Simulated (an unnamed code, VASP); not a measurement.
# TeWSe in two plane-wave programs, part 2 of 3

Wanted: the spread between two codes on one cell, functional and k mesh. The cell is taken from a series of runs on this material, whose earlier steps may have relaxed, scaled, displaced or heated it; both programs get it as it stands.

VASP 6.6.1 and the unnamed code.

So far: The structure; the unnamed code: zone-centre phonons, PBEsol, pair 1.

**3. VASP: zone-centre phonons, PBEsol, pair 1**

Level of this step: PBEsol, no spin polarisation; plane waves and PAW (W, Se, Te) (VASP).

The same cell, functional and mesh now go to VASP, with its own data sets.

Lines of VASP's logs that name or quote its potential files are left out.

INCAR

```
SYSTEM = TeWSe
PREC = Accurate
ENCUT = 600
EDIFF = 1E-08
NELM = 120
ISMEAR = 0
SIGMA = 0.01
LREAL = .FALSE.
ALGO = Normal
GGA = PS
NBANDS = 15
LASPH = .TRUE.
LORBIT = 11
LWAVE = .FALSE.
LCHARG = .FALSE.
ISIF = 2
IBRION = 8
GGA_COMPAT = .FALSE.
EFERMI = MIDGAP
NELMDL = -8
KPAR = 2
```

POSCAR

```
TeWSe
1.0
    3.3813300381      0.0000000000      0.0000000000
   -1.6906650190      2.9576008887      0.0000000000
    0.0000000000      0.0000000000     30.4000000000
W Se Te
1 1 1
Direct
    0.3338308419      0.6676616838      0.3305791662
    0.6664004009      0.3328008018      0.3836182945
    0.6664354239      0.3328708478      0.2693551708
```

KPOINTS

```
Automatic mesh
0
Gamma
9 9 1
0 0 0
```

The projector-augmented-wave data sets are W, Se and Te (PBE family, release 64).

The run is started by

```console
$ mpirun -np 2 vasp_std
```

Numbers of over 12 decimals in the logs are rounded to 6 here.

What it wrote:

```text
[banner, memory and clock lines left out]
running    2 mpi-ranks, on    1 nodes
 distrk:  each k-point on    1 cores,    2 groups
 distr:  one band on    1 cores,    1 groups

 POSCAR found type information on POSCAR W SeTe
 POSCAR found :  3 types and       3 ions
|                                                                             |
|               ----> ADVICE to this user running VASP <----                  |
|                                                                             |
|     You enforced a specific xc type in the INCAR file but a different       |
|     [... a line on the potential file left out ...]
|     I HOPE YOU KNOW WHAT YOU ARE DOING!                                     |
|                                                                             |

 LDA part: xc-table for (Slater+PW92), standard interpolation
 POSCAR, INCAR and KPOINTS ok, starting setup
 FFT: planning ... GRIDC
 FFT: planning ... GRID_SOFT
 FFT: planning ... GRID
 WAVECAR not read
 entering main loop
       N       E                     dE             d eps       ncg     rms          rms(c)
DAV:   1     0.131731008646E+03    0.13173E+03   -0.57747E+03   750   0.925E+02
DAV:   2    -0.694663580228E+01   -0.13868E+03   -0.12977E+03  1304   0.150E+02
DAV:   3    -0.226548049113E+02   -0.15708E+02   -0.15559E+02  1079   0.640E+01
DAV:   4    -0.230318275621E+02   -0.37702E+00   -0.37545E+00   962   0.128E+01
DAV:   5    -0.230410105088E+02   -0.91829E-02   -0.91810E-02  1160   0.186E+00
DAV:   6    -0.230411718129E+02   -0.16130E-03   -0.16130E-03  1059   0.205E-01
DAV:   7    -0.230411740504E+02   -0.22374E-05   -0.22374E-05  1180   0.236E-02
DAV:   8    -0.230411741228E+02   -0.72451E-07   -0.72356E-07  1131   0.288E-03    0.214E+01
DAV:   9    -0.223237920354E+02    0.71738E+00   -0.19336E+00  1148   0.949E+00    0.913E+00
DAV:  10    -0.222027054653E+02    0.12109E+00   -0.11699E+00   953   0.747E+00    0.450E+00
DAV:  11    -0.221089079484E+02    0.93798E-01   -0.19740E-01   890   0.361E+00    0.887E-01
DAV:  12    -0.221077222674E+02    0.11857E-02   -0.35963E-02  1016   0.115E+00    0.435E-01
DAV:  13    -0.221066954570E+02    0.10268E-02   -0.31819E-03   967   0.402E-01    0.203E-01
DAV:  14    -0.221063106219E+02    0.38484E-03   -0.12651E-03   974   0.243E-01    0.769E-02
[...]
DAV:  25    -0.221069152962E+02   -0.21958E-05   -0.32268E-08   944   0.798E-04    0.458E-04
DAV:  26    -0.221069171334E+02   -0.18372E-05   -0.37174E-08   956   0.818E-04    0.806E-04
DAV:  27    -0.221069180249E+02   -0.89145E-06   -0.10252E-08   882   0.320E-04    0.481E-04
DAV:  28    -0.221069184603E+02   -0.43541E-06   -0.47881E-09   830   0.224E-04    0.138E-04
DAV:  29    -0.221069185193E+02   -0.58992E-07    0.11097E-10   851   0.134E-04    0.753E-05
DAV:  30    -0.221069185831E+02   -0.63853E-07   -0.74826E-11   641   0.124E-04    0.117E-04
DAV:  31    -0.221069185969E+02   -0.13758E-07    0.58077E-10   774   0.780E-05    0.631E-05
DAV:  32    -0.221069185992E+02   -0.23738E-08    0.71528E-10   788   0.224E-05
   1 F= -.22106919E+02 E0= -.22106919E+02  d E =0.000000E+00
 Linear response reoptimize wavefunctions to high precision
DAV:   1    -0.221069186033E+02   -0.40370E-08    0.70767E-10   599   0.150E-05
DAV:   2    -0.221069186033E+02   -0.49113E-10    0.72538E-10   760   0.640E-06
 Linear response DOF=           9
 Linear response progress:
  Degree of freedom:   1/  9
       N       E                     dE             d eps       ncg     rms          rms(c)
RMM:   1    -0.117393698385E+00   -0.11739E+00   -0.10073E-01  2139   0.175E+00
RMM:   2    -0.113725503628E+00    0.36682E-02   -0.29888E-03  1877   0.318E-01    0.142E-01
RMM:   3    -0.113289800246E+00    0.43570E-03   -0.24935E-04  1946   0.827E-02    0.843E-02
RMM:   4    -0.113156089532E+00    0.13371E-03   -0.29706E-04  1899   0.100E-01    0.114E-02
RMM:   5    -0.113187639457E+00   -0.31550E-04   -0.39280E-06  2167   0.125E-02    0.417E-03
[...]
RMM:   9    -0.148565851051E+00    0.12897E-05   -0.51733E-08  1314   0.923E-04    0.213E-04
RMM:  10    -0.148566600661E+00   -0.74961E-06   -0.19630E-09  1357   0.225E-04    0.132E-04
RMM:  11    -0.148566824748E+00   -0.22409E-06   -0.14421E-08  1339   0.412E-04    0.682E-05
RMM:  12    -0.148566909494E+00   -0.84746E-07    0.37573E-08  1364   0.117E-04    0.355E-05
RMM:  13    -0.148566846413E+00    0.63081E-07    0.52988E-08  1373   0.180E-04    0.241E-05
RMM:  14    -0.148566892372E+00   -0.45959E-07    0.34671E-08  1455   0.965E-05    0.150E-05
RMM:  15    -0.148566894117E+00   -0.17454E-08    0.48708E-10  1479   0.823E-05    0.780E-06
 first order change of Fermi-energy  -0.45778E+00
 force on displaced ion       1 direction 3 :   0.000   0.033 -26.065
 Linear response progress:
  Degree of freedom:   4/  9
       N       E                     dE             d eps       ncg     rms          rms(c)
RMM:   1    -0.727339238562E-01   -0.72734E-01    0.58538E-02  2911   0.152E+00
RMM:   2    -0.718894856664E-01    0.84444E-03   -0.23255E-03  1964   0.311E-01    0.100E-01
RMM:   3    -0.719728173602E-01   -0.83332E-04   -0.99292E-05  2068   0.518E-02    0.598E-02
RMM:   4    -0.721088601694E-01   -0.13604E-03   -0.35525E-05  2077   0.325E-02    0.701E-03
[...]
Linear response progress:
  Degree of freedom:   6/  9
       N       E                     dE             d eps       ncg     rms          rms(c)
RMM:   1    -0.126864274081E+00   -0.12686E+00    0.82817E-02  1721   0.157E+00
RMM:   2    -0.125148506664E+00    0.17158E-02   -0.28821E-03  1205   0.344E-01    0.248E-01
RMM:   3    -0.124992886240E+00    0.15562E-03   -0.42766E-04  1271   0.114E-01    0.203E-01
RMM:   4    -0.125030713975E+00   -0.37828E-04   -0.30565E-04  1237   0.738E-02    0.579E-02
RMM:   5    -0.124996718314E+00    0.33996E-04   -0.11208E-04  1213   0.553E-02    0.111E-02
RMM:   6    -0.125004249524E+00   -0.75312E-05   -0.54170E-06  1272   0.135E-02    0.305E-03
RMM:   7    -0.125005112306E+00   -0.86278E-06   -0.38383E-07  1304   0.298E-03    0.115E-03
RMM:   8    -0.125007764957E+00   -0.26527E-05   -0.31597E-08  1329   0.826E-04    0.650E-04
RMM:   9    -0.125013212731E+00   -0.54478E-05   -0.70530E-08  1260   0.956E-04    0.266E-04
RMM:  10    -0.125016719972E+00   -0.35072E-05   -0.37902E-08  1319   0.547E-04    0.182E-04
RMM:  11    -0.125021002690E+00   -0.42827E-05   -0.73506E-08  1370   0.677E-04    0.924E-05
RMM:  12    -0.125021203706E+00   -0.20102E-06    0.36109E-08  1440   0.265E-04    0.414E-05
RMM:  13    -0.125021515589E+00   -0.31188E-06    0.37462E-08  1401   0.159E-04    0.352E-05
RMM:  14    -0.125021607527E+00   -0.91938E-07    0.47338E-08  1447   0.165E-04    0.122E-05
RMM:  15    -0.125021671512E+00   -0.63985E-07    0.19895E-07  1452   0.688E-05    0.767E-06
RMM:  16    -0.125021682024E+00   -0.10512E-07    0.18904E-09  1437   0.382E-05    0.378E-06
RMM:  17    -0.125021701268E+00   -0.19243E-07    0.19078E-08  1401   0.242E-05    0.285E-06
RMM:  18    -0.125021712761E+00   -0.11494E-07    0.21897E-08  1297   0.104E-05    0.160E-06
RMM:  19    -0.125021709094E+00    0.36671E-08   -0.94177E-09  1278   0.735E-06    0.152E-06
 first order change of Fermi-energy   0.15173E+01
 force on displaced ion       2 direction 3 :   0.000   0.135 -15.305
 Linear response progress:
  Degree of freedom:   7/  9
       N       E                     dE             d eps       ncg     rms          rms(c)
RMM:   1    -0.360969163159E-01   -0.36097E-01    0.12289E-02  2892   0.977E-01
RMM:   2    -0.355625205176E-01    0.53440E-03   -0.12862E-03  2039   0.244E-01    0.704E-02
RMM:   3    -0.355654373581E-01   -0.29168E-05   -0.64452E-05  2013   0.475E-02    0.421E-02
RMM:   4    -0.355711775346E-01   -0.57402E-05   -0.13077E-05  2096   0.209E-02    0.120E-02
RMM:   5    -0.355702954600E-01    0.88207E-06   -0.12631E-06  2178   0.592E-03    0.280E-03
RMM:   6    -0.355583942309E-01    0.11901E-04   -0.21903E-07  2101   0.273E-03    0.550E-04
RMM:   7    -0.355585055761E-01   -0.11135E-06   -0.32443E-08  2216   0.419E-04    0.474E-04
RMM:   8    -0.355584493887E-01    0.56187E-07   -0.61103E-09  2238   0.155E-04    0.877E-05
RMM:   9    -0.355583453182E-01    0.10407E-06    0.30732E-09  2276   0.422E-05    0.325E-05
RMM:  10    -0.355583007757E-01    0.44542E-07   -0.64590E-09  2254   0.146E-05    0.174E-05
RMM:  11    -0.355582734671E-01    0.27309E-07   -0.43069E-09  2231   0.761E-06    0.334E-06
RMM:  12    -0.355582715484E-01    0.19187E-08   -0.66349E-09  2026   0.244E-06    0.157E-06
 first order change of Fermi-energy  -0.11861E-03
 force on displaced ion       3 direction 1 :  -7.363  -0.002  -0.000
 Linear response progress:
  Degree of freedom:   8/  9
       N       E                     dE             d eps       ncg     rms          rms(c)
RMM:   1    -0.364314418442E-01   -0.36431E-01    0.12675E-02  1729   0.979E-01
RMM:   2    -0.358617976987E-01    0.56964E-03   -0.13267E-03  1226   0.247E-01    0.710E-02
RMM:   3    -0.358659442420E-01   -0.41465E-05   -0.63558E-05  1212   0.487E-02    0.425E-02
RMM:   4    -0.358726440936E-01   -0.66999E-05   -0.10630E-05  1274   0.212E-02    0.122E-02
RMM:   5    -0.358724741114E-01    0.16998E-06   -0.84977E-07  1341   0.616E-03    0.292E-03
RMM:   6    -0.358627823912E-01    0.96917E-05   -0.22111E-08  1289   0.272E-03    0.116E-03
RMM:   7    -0.358604674609E-01    0.23149E-05   -0.16850E-07  1321   0.902E-04    0.539E-04
RMM:   8    -0.358605351119E-01   -0.67651E-07   -0.84584E-09  1363   0.227E-04    0.271E-04
RMM:   9    -0.358604008423E-01    0.13427E-06    0.63479E-09  1360   0.795E-05    0.547E-05
RMM:  10    -0.358603304829E-01    0.70359E-07    0.10862E-08  1393   0.201E-05    0.178E-05
RMM:  11    -0.358602972224E-01    0.33260E-07   -0.11393E-10  1347   0.849E-06    0.411E-06
RMM:  12    -0.358602908090E-01    0.64134E-08   -0.79729E-09  1266   0.321E-06    0.117E-06
 first order change of Fermi-energy  -0.13708E-02
 force on displaced ion       3 direction 2 :  -0.000  -7.311  -0.099
 Linear response progress:
  Degree of freedom:   9/  9
       N       E                     dE             d eps       ncg     rms          rms(c)
RMM:   1    -0.908497072829E-01   -0.90850E-01    0.51357E-02  1801   0.111E+00
RMM:   2    -0.899810984252E-01    0.86861E-03   -0.23015E-03  1214   0.296E-01    0.219E-01
RMM:   3    -0.897975059353E-01    0.18359E-03   -0.51561E-04  1249   0.128E-01    0.188E-01
RMM:   4    -0.897788138218E-01    0.18692E-04   -0.20609E-04  1276   0.630E-02    0.820E-02
RMM:   5    -0.897779873273E-01    0.82649E-06   -0.68269E-05  1229   0.473E-02    0.135E-02
RMM:   6    -0.897791186472E-01   -0.11313E-05   -0.31609E-06  1311   0.105E-02    0.750E-03
RMM:   7    -0.897811104699E-01   -0.19918E-05   -0.12249E-06  1270   0.615E-03    0.307E-03
RMM:   8    -0.897834281904E-01   -0.23177E-05   -0.57464E-08  1321   0.132E-03    0.179E-03
RMM:   9    -0.897867581625E-01   -0.33300E-05   -0.42924E-08  1280   0.119E-03    0.649E-04
RMM:  10    -0.897903822987E-01   -0.36241E-05   -0.25811E-08  1330   0.617E-04    0.261E-04
RMM:  11    -0.897937114837E-01   -0.33292E-05   -0.17075E-08  1405   0.600E-04    0.115E-04
RMM:  12    -0.897957293937E-01   -0.20179E-05   -0.54542E-08  1446   0.449E-04    0.120E-04
RMM:  13    -0.897963386036E-01   -0.60921E-06    0.19419E-07  1477   0.350E-04    0.511E-05
RMM:  14    -0.897963533588E-01   -0.14755E-07    0.21112E-07  1477   0.151E-04    0.341E-05
RMM:  15    -0.897963843880E-01   -0.31029E-07   -0.28585E-08  1472   0.882E-05    0.164E-05
RMM:  16    -0.897963773149E-01    0.70731E-08   -0.27470E-08  1462   0.643E-05    0.810E-06
 first order change of Fermi-energy  -0.10590E+01
 force on displaced ion       3 direction 3 :  -0.000  -0.102 -14.041
 Linear response finished
```

Parts of OUTCAR (step 3):

```text
ion  position               nearest neighbor table
   1  0.334  0.668  0.331-   2 2.54   2 2.54   2 2.54   3 2.70   3 2.70   3 2.71
   2  0.666  0.333  0.384-   1 2.54   1 2.54   1 2.54
   3  0.666  0.333  0.269-   1 2.70   1 2.70   1 2.71

  LATTYP: Found a base centered orthorhombic cell.
 ALAT       =     3.3813300381
 B/A-ratio  =     1.7493713157
 C/A-ratio  =     8.9905450392

 Subroutine GETGRP returns: Found  2 space group operations
 (whereof  2 operations were pure point group operations)

The static configuration has the point symmetry C_1h.

 Found     25 irreducible k-points:

   k-points           NKPTS =     25   k-points in BZ     NKDIM =     25   number of bands    NBANDS=     15

   dimension x,y,z NGX =    28 NGY =   28 NGZ =  250
   dimension x,y,z NGXF=    56 NGYF=   56 NGZF=  500

   ENCUT  =  600.0 eV  44.10 Ry    6.64 a.u.   6.75  6.80 60.72*2*pi/ulx,y,z

   NELECT =      18.0000    total number of electrons

 k-points in reciprocal lattice and weights: Automatic mesh
   0.00000000  0.00000000  0.00000000       0.012
   0.11111111  0.00000000  0.00000000       0.049
   0.22222222  0.00000000  0.00000000       0.049
   0.33333333  0.00000000  0.00000000       0.049
   0.44444444  0.00000000  0.00000000       0.049
   0.00000000  0.11111111  0.00000000       0.025
   0.11111111  0.11111111  0.00000000       0.049
   0.22222222  0.11111111  0.00000000       0.049
   0.33333333  0.11111111  0.00000000       0.049
[...]
0.00000000  0.44444444  0.00000000       0.025
   0.11111111  0.44444444  0.00000000       0.025

 average (electrostatic) potential at core
       1 -47.7799       2 -60.4746       3 -96.5131

  Total       -0.2302393     -0.8055412     -0.1256935     -0.0000000     -0.0004839     -0.0000000
  in kB       -1.2133590     -4.2451948     -0.6624035     -0.0000000     -0.0025504     -0.0000000
  external PRESSURE =      -2.0403191 kB  Pullay stress =       0.0000000 kB

  energy-cutoff  :      600.00
  volume of cell :      304.02
      direct lattice vectors                 reciprocal lattice vectors
     3.381330038  0.000000000  0.000000000     0.295741613  0.169055941  0.000000000
    -1.690665019  2.957600889  0.000000000     0.000000000  0.338111881  0.000000000
     0.000000000  0.000000000 30.400000000     0.000000000  0.000000000  0.032894737

 POSITION                                       TOTAL-FORCE (eV/Angst)
 -----------------------------------------------------------------------------------
      0.00000      1.97468     10.04961        -0.000000     -0.000452     -0.012294
      1.69067      0.98429     11.66200         0.000000      0.000116     -0.027941
      1.69067      0.98450      8.18840         0.000000      0.000337      0.040235
 -----------------------------------------------------------------------------------
    total drift:                                0.000000     -0.000265      0.000085

 Eigenvectors and eigenvalues of the dynamical matrix
 ----------------------------------------------------

   1 f  =    8.462657 THz    53.172444 2PiTHz  282.283864 cm-1    34.998723 meV
             X         Y         Z           dx          dy          dz
      0.000000  1.974677 10.049607     0.000000    0.008590   -0.659209
      1.690665  0.984292 11.661996    -0.000000   -0.014727    0.716436
      1.690665  0.984499  8.188397    -0.000000    0.001291    0.227751

   2 f  =    6.783489 THz    42.621918 2PiTHz  226.272833 cm-1    28.054243 meV
             X         Y         Z           dx          dy          dz
      0.000000  1.974677 10.049607     0.678898    0.000000    0.000000
      1.690665  0.984292 11.661996    -0.678142   -0.000000    0.000000
      1.690665  0.984499  8.188397    -0.281462   -0.000000   -0.000000

   3 f  =    6.743724 THz    42.372069 2PiTHz  224.946429 cm-1    27.889790 meV
             X         Y         Z           dx          dy          dz
      0.000000  1.974677 10.049607    -0.000000    0.678687    0.020563
      1.690665  0.984292 11.661996     0.000000   -0.677083    0.006961
      1.690665  0.984499  8.188397     0.000000   -0.282067   -0.030161

   4 f  =    6.107395 THz    38.373893 2PiTHz  203.720759 cm-1    25.258144 meV
             X         Y         Z           dx          dy          dz
      0.000000  1.974677 10.049607     0.000000   -0.020956    0.306667
      1.690665  0.984292 11.661996    -0.000000    0.027258    0.533347
      1.690665  0.984499  8.188397    -0.000000    0.003878   -0.787591

   5 f  =    4.196145 THz    26.365155 2PiTHz  139.968323 cm-1    17.353852 meV
             X         Y         Z           dx          dy          dz
      0.000000  1.974677 10.049607    -0.261177   -0.000000    0.000000
      1.690665  0.984292 11.661996    -0.581315   -0.000000   -0.000000
      1.690665  0.984499  8.188397     0.770623    0.000000   -0.000000

   6 f  =    4.183062 THz    26.282955 2PiTHz  139.531939 cm-1    17.299748 meV
             X         Y         Z           dx          dy          dz
      0.000000  1.974677 10.049607    -0.000000    0.260746   -0.007108
      1.690665  0.984292 11.661996    -0.000000    0.581755    0.001292
      1.690665  0.984499  8.188397     0.000000   -0.770366    0.007510

   7 f/i=    0.000288 THz     0.001810 2PiTHz    0.009610 cm-1     0.001192 meV
             X         Y         Z           dx          dy          dz
      0.000000  1.974677 10.049607     0.000000    0.158800   -0.667616
      1.690665  0.984292 11.661996     0.000000    0.104051   -0.437485
      1.690665  0.984499  8.188397     0.000000    0.132329   -0.556184

   8 f/i=    0.000404 THz     0.002539 2PiTHz    0.013480 cm-1     0.001671 meV
             X         Y         Z           dx          dy          dz
      0.000000  1.974677 10.049607     0.686210   -0.000000   -0.000000
      1.690665  0.984292 11.661996     0.449663   -0.000000   -0.000000
      1.690665  0.984499  8.188397     0.571769   -0.000000   -0.000000

   9 f/i=    0.000871 THz     0.005471 2PiTHz    0.029043 cm-1     0.003601 meV
             X         Y         Z           dx          dy          dz
      0.000000  1.974677 10.049607    -0.000000   -0.667581   -0.158788
      1.690665  0.984292 11.661996    -0.000000   -0.437417   -0.104008
      1.690665  0.984499  8.188397    -0.000000   -0.556279   -0.132376

 ELASTIC MODULI CONTR FROM IONIC RELAXATION (kBar)
 Direction    XX          YY          ZZ          XY          YZ          ZX
 --------------------------------------------------------------------------------
 XX         -93.2626    -65.4918   -202.0051     -0.0000      3.7110      0.0000
 YY         -65.4918    -95.0239   -204.9310     -0.0000     -3.3821     -0.0000
 ZZ        -202.0051   -204.9310   -518.7125     -0.0000     -0.1081     -0.0000
 XY          -0.0000     -0.0000     -0.0000    -10.8508     -0.0000      5.9494
 YZ           3.7110     -3.3821     -0.1081     -0.0000   -241.9757     -0.0000
 ZX           0.0000     -0.0000     -0.0000      5.9494     -0.0000   -215.1128
 --------------------------------------------------------------------------------
```

**4. Side by side**

Known differences besides the potentials themselves: fixed occupations in the unnamed code, narrow Gaussian smearing in VASP; the unnamed code cuts the interaction across the vacuum, VASP repeats the sheet without a dipole correction; the data sets hold 46 valence electrons in the unnamed code (on its PAW soft_1 files) and 18 in VASP; the cutoff is 420 eV in the unnamed code and 600 eV in VASP; the unnamed code makes its cores anew for this functional, VASP keeps those of its PBE data sets. Total energies have different zeros and are not compared.

The two programs side by side:

| quantity | unnamed code | VASP | difference |
| --- | --- | --- | --- |
| optical mode 1 (cm⁻¹) | 139.6 | 139.5 | +0.03 % |
| optical mode 2 (cm⁻¹) | 140.1 | 140.0 | +0.07 % |
| optical mode 3 (cm⁻¹) | 202.5 | 203.7 | -0.58 % |
| optical mode 4 (cm⁻¹) | 224.7 | 224.9 | -0.11 % |
| optical mode 5 (cm⁻¹) | 226.0 | 226.3 | -0.11 % |
| optical mode 6 (cm⁻¹) | 281.7 | 282.3 | -0.20 % |

Modes are paired by rising frequency, not by their patterns, so a pair may set unlike modes beside each other; they are those without the splitting of longitudinal modes. Where the cell holds vacuum, a pressure given here is an average over it and none of the material.

(Continued in part 3 of 3.)

[Lines on the potential files, build, host, timing and source positions are cut from VASP's logs without a mark.]

[Logs are printed without paths, hosts, clocks, repeated set-up lines and the standing remarks that a program may print on its own settings, such as how far it seeks lower states.]

[Hosts, paths, dates, database ids (printed as entryN), source tags and the programs' standing remarks are cut or masked in the printed files.]

[VASP runs that did not converge can be left out without a line of their own.]
